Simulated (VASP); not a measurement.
# Mo3Ir4 (Pm-3m) in VASP: further runs

Aim: see how the results for Mo3Ir4 move with the level of theory and the settings. Levels: PBE, SCAN+D3(BJ), RPBE+D4. Tasks: relaxation of cell and atoms, single point, relaxation of the atoms.

All numbers are computed with VASP 6.6.1; they aren't measurements. Logs are shortened: lines on timing, memory, paths and dates and some standing lists are left out, and cuts for length are marked.

## Step 1: The structure

It takes space group Pm-3m (No. 221, cubic). The conventional cell has a = 4.477 Å, b = 4.477 Å, c = 4.477 Å, α = 90.00°, β = 90.00°, γ = 90.00°. Around Mo (site symmetry 4/mmm) lie 6 Ir at 2.24 Å. Around Ir (site symmetry m-3m) lie 6 Mo at 2.24 Å. Around Ir (site symmetry 4/mmm) lie 4 Mo at 2.24 Å.

The cell was built by a generator and needn't be a form met in nature.

## Step 2: Relaxation of cell and atoms, PBE

File INCAR:

```
PREC = Accurate
ENCUT = 600
EDIFF = 1E-6
ISMEAR = 1
SIGMA = 0.1
LREAL = F
LASPH = T
NELM = 80
ALGO = Normal
ISIF = 3
LWAVE = F
LCHARG = F
GGA = PE
IBRION = 2
NSW = 40
EDIFFG = -0.02
```

File KPOINTS:

```
Automatic mesh
0
Gamma
  6 6 6
```

File POSCAR:

```
Mo3Ir4
1.0
    4.4768037800      0.0000000000      0.0000000000
    0.0000000000      4.4768037800      0.0000000000
    0.0000000000      0.0000000000      4.4768037800
Mo Ir
3 4
Direct
    0.5000000000      0.5000000000      0.0000000000
    0.0000000000      0.5000000000      0.5000000000
    0.5000000000      0.0000000000      0.5000000000
    0.5000000000      0.5000000000      0.5000000000
    0.5000000000      0.0000000000      0.0000000000
    0.0000000000      0.5000000000      0.0000000000
    0.0000000000      0.0000000000      0.5000000000
```

Potentials or basis: VASP PAW PBE potentials, release 64 (Mo_sv, Ir).

Run with:

```bash
> cat potpaw_PBE.64/Mo_sv/POTCAR potpaw_PBE.64/Ir/POTCAR > POTCAR
> mpirun -np 1 vasp_std > vasp.out
```

OUTCAR:

```text
PREC = Accurate
   ENCUT = 600
   EDIFF = 1E-6
   ISMEAR = 1
   LREAL = F
   LASPH = T
   NELM = 80
   ISIF = 3
   GGA = PE
   IBRION = 2
   NSW = 40
   EDIFFG = -0.02

 ion  position               nearest neighbor table
   1  0.500  0.500  0.000-   4 2.24   5 2.24   6 2.24   4 2.24   5 2.24   6 2.24   3 3.17   3 3.17
                             3 3.17   2 3.17   3 3.17   2 3.17   2 3.17   2 3.17
   2  0.000  0.500  0.500-   4 2.24   6 2.24   7 2.24   6 2.24   7 2.24   4 2.24   3 3.17   3 3.17
                             1 3.17   1 3.17   3 3.17   1 3.17   1 3.17   3 3.17
   3  0.500  0.000  0.500-   4 2.24   5 2.24   7 2.24   5 2.24   4 2.24   7 2.24   2 3.17   1 3.17
                             2 3.17   1 3.17   1 3.17   2 3.17   1 3.17   2 3.17
   4  0.500  0.500  0.500-   1 2.24   2 2.24   3 2.24   1 2.24   3 2.24   2 2.24   5 3.17   5 3.17
                             6 3.17   6 3.17   5 3.17   7 3.17   5 3.17   7 3.17   6 3.17   7 3.17
   5  0.500  0.000  0.000-   1 2.24   3 2.24   3 2.24   1 2.24   7 3.17   4 3.17   4 3.17   7 3.17
                             6 3.17   4 3.17   6 3.17   4 3.17   6 3.17   7 3.17   7 3.17   6 3.17
   6  0.000  0.500  0.000-   1 2.24   2 2.24   2 2.24   1 2.24   7 3.17   4 3.17   4 3.17   7 3.17
                             5 3.17   7 3.17   7 3.17   5 3.17   4 3.17   5 3.17   4 3.17   5 3.17
   7  0.000  0.000  0.500-   2 2.24   3 2.24   2 2.24   3 2.24   6 3.17   5 3.17   6 3.17   4 3.17
                             4 3.17   6 3.17   6 3.17   5 3.17   4 3.17   5 3.17   5 3.17   4 3.17

  LATTYP: Found a simple cubic cell.
 ALAT       =     4.4768037800

  Lattice vectors:

 A1 = (   4.4768037800,   0.0000000000,   0.0000000000)
 A2 = (   0.0000000000,   4.4768037800,   0.0000000000)
 A3 = (   0.0000000000,   0.0000000000,   4.4768037800)

Analysis of symmetry for initial positions (statically):
=====================================================================
 Subroutine PRICEL returns:
 Original cell was already a primitive cell.

 Routine SETGRP: Setting up the symmetry group for a
 simple cubic supercell.

 Subroutine GETGRP returns: Found 48 space group operations
 (whereof 48 operations were pure point group operations)
 out of a pool of 48 trial point group operations.

The static configuration has the point symmetry O_h .

Analysis of symmetry for dynamics (positions and initial velocities):
=====================================================================
 Subroutine PRICEL returns:
 Original cell was already a primitive cell.

 Routine SETGRP: Setting up the symmetry group for a
 simple cubic supercell.

 Subroutine GETGRP returns: Found 48 space group operations
 (whereof 48 operations were pure point group operations)
 out of a pool of 48 trial point group operations.

The dynamic configuration has the point symmetry O_h .

 Subroutine INISYM returns: Found 48 space group operations
 (whereof 48 operations are pure point group operations),
 and found     1 'primitive' translations

----------------------------------------------------------------------------------------

                                     Primitive cell

  volume of cell :      89.7231

  direct lattice vectors                    reciprocal lattice vectors
     4.476803780  0.000000000  0.000000000     0.223373650  0.000000000  0.000000000
     0.000000000  4.476803780  0.000000000     0.000000000  0.223373650  0.000000000
     0.000000000  0.000000000  4.476803780     0.000000000  0.000000000  0.223373650

  length of vectors
     4.476803780  4.476803780  4.476803780     0.223373650  0.223373650  0.223373650

  position of ions in fractional coordinates (direct lattice)
     0.500000000  0.500000000  0.000000000
     0.000000000  0.500000000  0.500000000
     0.500000000  0.000000000  0.500000000
     0.500000000  0.500000000  0.500000000
     0.500000000  0.000000000  0.000000000
     0.000000000  0.500000000  0.000000000
     0.000000000  0.000000000  0.500000000

  ion indices of the primitive-cell ions
   primitive index   ion index
                 1           1
                 2           2
                 3           3
                 4           4
                 5           5
                 6           6
                 7           7

----------------------------------------------------------------------------------------

 KPOINTS: Automatic mesh

Automatic generation of k-mesh.
 Grid dimensions read from file:
 generate k-points for:    6    6    6

 Generating k-lattice:

  Cartesian coordinates                     Fractional coordinates (reciprocal lattice)
     0.037228942  0.000000000  0.000000000     0.166666667  0.000000000  0.000000000
     0.000000000  0.037228942  0.000000000     0.000000000  0.166666667  0.000000000
     0.000000000  0.000000000  0.037228942     0.000000000  0.000000000  0.166666667

  Length of vectors
     0.037228942  0.037228942  0.037228942

[... 35 lines left out ...]
   ENCUT  =  600.0 eV  44.10 Ry    6.64 a.u.   8.94  8.94  8.94*2*pi/ulx,y,z
   NELM   =     80;   NELMIN=  2; NELMDL= -5     # of ELM steps
   EDIFF  = 0.1E-05   stopping-criterion for ELM
   LREAL  =      F    real-space projection
   EDIFFG = -.2E-01   stopping-criterion for IOM
   NSW    =     40    number of steps for IOM
   IBRION =      2    ionic relax: 0-MD 1-quasi-New 2-CG
   NFREE  =      1    steps in history (QN), initial steepest desc. (CG)
   ISIF   =      3    stress and relaxation
   ISYM   =      2    0-nonsym 1-usesym 2-fastsym
   POTIM  = 0.5000    time-step for ionic-motion
   TEBEG  =    0.0;   TEEND  =   0.0 temperature during run
   PSTRESS=    0.0 pullay stress
   NELECT =      78.0000    total number of electrons
   NUPDOWN=      -1.0000    fix difference up-down
   EMIN   =  10.00;   EMAX   =-10.00  energy-range for DOS
   EFERMI =   0.00;   METHOD = LEGACY
   ISMEAR =     1;   SIGMA  =   0.10  broadening in eV -4-tet -1-fermi 0-gaus
   EFERMI_NEDOS =   21; number of points for ismear=-14 and -15
   IALGO  =     38    algorithm
   IMIX   =      4    mixing-type and parameters
     AMIX     =   0.40;   BMIX     =  1.00
     AMIX_MAG =   1.60;   BMIX_MAG =  1.00
  volume/ion in A,a.u.               =      12.82        86.50
  Fermi-wavevector in a.u.,A,eV,Ry     =   1.562446  2.952595 33.215046  2.441237
  Thomas-Fermi vector in A             =   2.665363
   LORBIT       =      0    0 simple, 1 ext, 2 COOP (PROOUT), +10 PAW based schemes
   GGA     = PE    functional components
   LHFCALC =     F    Hartree Fock is set to
   AEXX    =    0.0000 exact exchange contribution
   IVDW    =     0    specifies the selected vdW correction
   LEPSILON=     F    determine dielectric tensor
   LRPA    =     F    only Hartree local field effects (RPA)
 conjugate gradient relaxation of ions
 non-spin polarized calculation
 Methfessel and Paxton  Order N= 1 SIGMA  =   0.10
  energy-cutoff  :      600.00
  volume of cell :       89.72
 maximum number of plane-waves:      3028
 NGX is ok and might be reduce to    36
   NGX = 17   NGY = 17   NGZ = 17

--------------------------------------- Ionic step        1  -------------------------------------------

 number of electron      78.0000004 magnetization

 Free energy of the ion-electron system (eV)
  ---------------------------------------------------
  ext. energy  EPLUGINS =         0.00000000
  ---------------------------------------------------
  free energy    TOTEN  =       -44.14968238 eV

  energy without entropy =      -44.14445840  energy(sigma->0) =      -44.14794105

 E-fermi :  13.9336     XC(G=0): -14.2765

 val. band max:       13.9119292985   @ k =   0.3333   0.1667   0.1667
 cond. band min:      13.9444077698   @ k =   0.3333   0.0000   0.0000
 fundamental gap:      0.0324784713
 Fermi energy:        13.9335681274

 k-point     1 :       0.0000    0.0000    0.0000
  band No.  band energies     occupation
      1     -47.7045      2.00000
      2     -47.6601      2.00000
      3     -47.6601      2.00000
      4     -22.0870      2.00000
      5     -22.0870      2.00000
      6     -22.0870      2.00000
[... 1997 lines left out ...]
     45      -1.2315      1.20971
     46      -1.2315      1.20971

------------------------ aborting loop EDIFF was not reached (unconverged)  ----------------------------

  FORCE on cell =-STRESS in cart. coord.  units (eV):
  Direction    XX          YY          ZZ          XY          YZ          ZX
  --------------------------------------------------------------------------------------
  -------------------------------------------------------------------------------------
  Total      -44.4355035    -44.4355035    -44.4355035     -0.0000000      0.0000000     -0.0000000
  in kB     -166.0644995   -166.0644995   -166.0644995     -0.0000000      0.0000000     -0.0000000
  external PRESSURE =    -166.0644995 kB  Pullay stress =       0.0000000 kB

 VOLUME and BASIS-vectors are now :
 -----------------------------------------------------------------------------
  energy-cutoff  :      600.00
  volume of cell :      428.71
      direct lattice vectors                 reciprocal lattice vectors
     7.540288491 -0.000000000  0.000000000     0.132620920  0.000000000  0.000000000
    -0.000000000  7.540288491 -0.000000000     0.000000000  0.132620920 -0.000000000
    -0.000000000  0.000000000  7.540288491    -0.000000000  0.000000000  0.132620920
[... 1209 lines left out ...]
  energy  without entropy=      -60.3838259694  energy(sigma->0) =      -60.38202447

--------------------------------------- Ionic step        8  -------------------------------------------

 number of electron      78.0000029 magnetization

 Free energy of the ion-electron system (eV)
  ---------------------------------------------------
  ext. energy  EPLUGINS =         0.00000000
  ---------------------------------------------------
  free energy    TOTEN  =       -60.38893615 eV

  energy without entropy =      -60.39132533  energy(sigma->0) =      -60.38973254

 E-fermi :   7.8628     XC(G=0): -12.0995

 val. band max:        7.8564323520   @ k =   0.5000   0.3333   0.0000
 cond. band min:       7.8913342978   @ k =   0.3333   0.3333   0.1667
 fundamental gap:      0.0349019458
 Fermi energy:         7.8628456269

 k-point     1 :       0.0000    0.0000    0.0000
  band No.  band energies     occupation
      1     -53.6934      2.00000
      2     -53.6848      2.00000
      3     -53.6848      2.00000
      4     -27.8262      2.00000
      5     -27.8262      2.00000
      6     -27.8262      2.00000
[... 1003 lines left out ...]
  FREE ENERGIE OF THE ION-ELECTRON SYSTEM (eV)
  ---------------------------------------------------
  free  energy   TOTEN  =       -60.3889361518 eV

  energy  without entropy=      -60.3913253262  energy(sigma->0) =      -60.38973254

 reached required accuracy - stopping structural energy minimisation
```

Wall time 35 min (1 thread of Intel Xeon Platinum 8375C at 2.90GHz (Ice Lake), shared host); peak memory 0.25 GiB.

What came out:

| Item | Value |
| --- | --- |
| Free energy | -60.3889 eV |
| Relaxed volume | 18.75 Å³/atom |
| Relaxed cell | a = 5.082 Å, b = 5.082 Å, c = 5.082 Å, α = 90.00°, β = 90.00°, γ = 90.00° |
| Space group after relaxing (to 0.05 Å) | Pm-3m (No. 221) |
| Energy gained by relaxing | 2319.9 meV/atom |
| Ionic steps | 8 |
| Pressure after relaxing | 0.0 GPa |
| Band gap on the k mesh | none (metal or under the smearing width) |

Step by step:
```csv
step,energy change (eV),largest force (eV/Å),pressure (GPa),volume (Å³)
1,0.0000,0.0000,177.30,89.72
2,23.7076,0.0000,-16.61,428.71
3,7.9635,0.0000,-22.08,286.60
4,-3.6245,0.0000,-29.49,215.02
5,-15.6621,0.0000,-14.09,143.37
6,-15.7505,0.0000,17.63,121.76
7,-16.2314,0.0000,-1.88,132.60
8,-16.2393,0.0000,0.02,131.28
```

Final structure:
```xyz
7
Lattice="5.0824 0.0000 0.0000 0.0000 5.0824 0.0000 0.0000 0.0000 5.0824" Properties=species:S:1:pos:R:3 pbc="T T T"
Mo    2.5412    2.5412    0.0000
Mo    0.0000    2.5412    2.5412
Mo    2.5412    0.0000    2.5412
Ir    2.5412    2.5412    2.5412
Ir    2.5412    0.0000    0.0000
Ir    0.0000    2.5412    0.0000
Ir    0.0000    0.0000    2.5412
```

Caveat: the volume moved by over 15 % at a fixed basis, so the end points are rough.

## Step 3: Single point, SCAN+D3(BJ)

File run.py:

```python
from ase.calculators.vasp import Vasp
from ase.dft.bandgap import bandgap
from ase.spacegroup import crystal

atoms = crystal(
    ['Mo', 'Ir', 'Ir'],
    basis=[[0.5, 0.5, 0.0], [0.5, 0.5, 0.5], [0.5, 0.0, 0.0]],
    spacegroup=221,
    setting=1,
    cellpar=[4.47680378, 4.47680378, 4.47680378, 90.0, 90.0, 90.0],
    primitive_cell=True,
)
calc = Vasp(
    directory='calc',
    xc='scan',
    pp='PBE',
    setups='minimal',
    prec='Accurate',
    encut=500,
    ediff=0.0001,
    ismear=-1,
    sigma=0.1,
    lreal=False,
    lasph=True,
    nelm=100,
    algo='Normal',
    isif=2,
    lwave=False,
    lcharg=False,
    lmixtau=True,
    ivdw=12,
    kpts=[6, 6, 6],
    gamma=True,
    nbands=36,
    nelect=55.0,
)
atoms.calc = calc

print('energy (eV):', atoms.get_potential_energy())
print('free energy (eV):', atoms.get_potential_energy(force_consistent=True))
print('forces (eV/A):')
print(atoms.get_forces())
print('stress (eV/A^3, Voigt):', atoms.get_stress())
print('Fermi level (eV):', calc.get_fermi_level())
gap, top, bottom = bandgap(calc)
print('band gap (eV):', gap, 'from (spin, k, band)', top, 'to', bottom)
```

Potentials or basis: VASP PAW PBE potentials, release 64 (Mo, Ir).

Run with:

```bash
> python run.py
```

It took 5.1 min on 1 thread of Intel Xeon Platinum 8375C at 2.90GHz (Ice Lake), shared host; peak memory 0.24 GiB.

These settings aren't checked as converged (typed here: EDIFF = 0.0001; NELECT = 55.000000): the numbers below hold their error.

Results:

```yaml
Free_energy: -359.9538 eV
Band_gap_on_the_k_mesh: none (metal or under the smearing width)
Dispersion_energy_per_atom: -0.237 eV
```

Caveat: the cell is charged against a uniform background, so pressure and absolute levels hang on convention; the pressure on the cell as given is tens of GPa; the PAW data sets were made with another functional, which shifts forces and pressure a little; pairwise dispersion overbinds metals, which lowers pressure and volume.

## Step 4: Relaxation of the atoms, RPBE+D4

File run.py:

```python
from ase.calculators.vasp import Vasp
from ase.io import read

atoms = read('Mo3Ir4.cif')
calc = Vasp(
    directory='calc',
    xc='rpbe',
    pp='PBE',
    setups='recommended',
    prec='Accurate',
    encut=520,
    ediff=1e-07,
    ismear=1,
    sigma=0.1,
    lreal=False,
    lasph=True,
    nelm=60,
    algo='Normal',
    isif=2,
    lwave=False,
    lcharg=False,
    ivdw=13,
    ibrion=2,
    nsw=60,
    ediffg=-0.02,
    kpts=[6, 6, 6],
    gamma=True,
)
atoms.calc = calc

print('energy (eV):', atoms.get_potential_energy())
print('free energy (eV):', atoms.get_potential_energy(force_consistent=True))
print('forces (eV/A):')
print(atoms.get_forces())
print('stress (eV/A^3, Voigt):', atoms.get_stress())
print('Fermi level (eV):', calc.get_fermi_level())
print('cell (A, degrees):', atoms.cell.cellpar())
print('volume (A^3):', atoms.get_volume())
print('scaled positions:')
print(atoms.get_scaled_positions())
```

File Mo3Ir4.cif:

```cif
data_Mo3Ir4
_cell_length_a 4.47680378
_cell_length_b 4.47680378
_cell_length_c 4.47680378
_cell_angle_alpha 90.00000000
_cell_angle_beta 90.00000000
_cell_angle_gamma 90.00000000
_space_group_name_H-M_alt 'P1'
_space_group_name_Hall 'P 1'
_space_group_IT_number 1
loop_
_space_group_symop_operation_xyz
'x,y,z'
loop_
_atom_site_label
_atom_site_type_symbol
_atom_site_symmetry_multiplicity
_atom_site_Wyckoff_symbol
_atom_site_fract_x
_atom_site_fract_y
_atom_site_fract_z
_atom_site_occupancy
Mo1 Mo 1 a 0.5000000000 0.5000000000 0.0000000000 1
Mo2 Mo 1 a 0.0000000000 0.5000000000 0.5000000000 1
Mo3 Mo 1 a 0.5000000000 0.0000000000 0.5000000000 1
Ir1 Ir 1 a 0.5000000000 0.5000000000 0.5000000000 1
Ir2 Ir 1 a 0.5000000000 0.0000000000 0.0000000000 1
Ir3 Ir 1 a 0.0000000000 0.5000000000 0.0000000000 1
Ir4 Ir 1 a 0.0000000000 0.0000000000 0.5000000000 1
```

Potentials or basis: VASP PAW PBE potentials, release 64 (Mo_sv, Ir).

Run with:

```bash
> python run.py
```

It took 99 s on 1 thread of Intel Xeon Platinum 8375C at 2.90GHz (Ice Lake), shared host; peak memory 0.23 GiB.

It converged, with:

| Property | Result |
| --- | --- |
| Free energy | -51.7513 eV |
| Pressure after relaxing | 158.7 GPa |
| Dispersion energy per atom | -1.802 eV |

Final structure:
```
Mo Ir
1.0
     4.47680    0.00000    0.00000
     0.00000    4.47680    0.00000
     0.00000    0.00000    4.47680
Mo Ir
3 4
Direct
  0.50000 0.50000 0.00000
  0.00000 0.50000 0.50000
  0.50000 0.00000 0.50000
  0.50000 0.50000 0.50000
  0.50000 0.00000 0.00000
  0.00000 0.50000 0.00000
  0.00000 0.00000 0.50000
```

Levels at points of the mesh, in eV from the Fermi level:
```csv
k point,band 36,band 37,band 38,band 39,band 40,band 41,band 42,band 43
"(0.00, 0.00, 0.00)",-0.38,-0.38,0.61,0.61,0.87,0.87,0.87,3.58
"(0.50, 0.00, 0.00)",-0.61,-0.38,0.39,0.67,0.92,1.23,1.23,1.66
"(0.50, 0.50, 0.00)",-1.78,-1.37,-1.18,-1.18,-0.75,-0.36,-0.36,0.14
"(0.50, 0.50, 0.50)",-2.15,-1.79,-1.79,-1.79,-1.62,-1.62,-1.62,-1.46
```

Caveat: the relaxation stopped at its first step, so nothing moved; the pressure on the cell as given is tens of GPa; the bands computed are all filled at some k points, so no gap is given; the PAW data sets were made with another functional, which shifts forces and pressure a little.

## Step 5: For comparison

An earlier run on the cell as given: functional PBE; potentials or basis VASP PAW PBE potentials, release 64 (Mo_sv, Ir); cutoff 520 eV; k mesh 6 × 6 × 6; occupations fermi-dirac, width 0.05 eV; no spin polarisation.

- Pressure: 177.4 GPa
- Band gap on the k mesh: none (metal or under the smearing width)

## Step 6: Overview

```csv
task,level,cell,cutoff (eV),smearing,optimiser,gap on the mesh (eV),pressure (GPa)
relaxation of cell and atoms,PBE,relaxed,600,methfessel-paxton 0.1 eV,-,none,0.0
relaxation of the atoms,RPBE+D4,atoms relaxed,520,methfessel-paxton 0.1 eV,vasp,-,158.7
single point,PBE,as given,520,fermi-dirac 0.05 eV,-,none,177.4
```

Alike in all rows: potentials or basis VASP PAW PBE potentials, release 64 (Mo_sv, Ir); no spin polarisation; k mesh 6 × 6 × 6.

Caveats: the pressure on the cell as given is tens of GPa (some runs); the volume moved by over 15 % at a fixed basis, so the end points are rough (some runs); the relaxation stopped at its first step, so nothing moved (some runs); the bands computed are all filled at some k points, so no gap is given (some runs); the PAW data sets were made with another functional, which shifts forces and pressure a little (some runs).

Absolute energies hang on the potentials; compare differences alone.
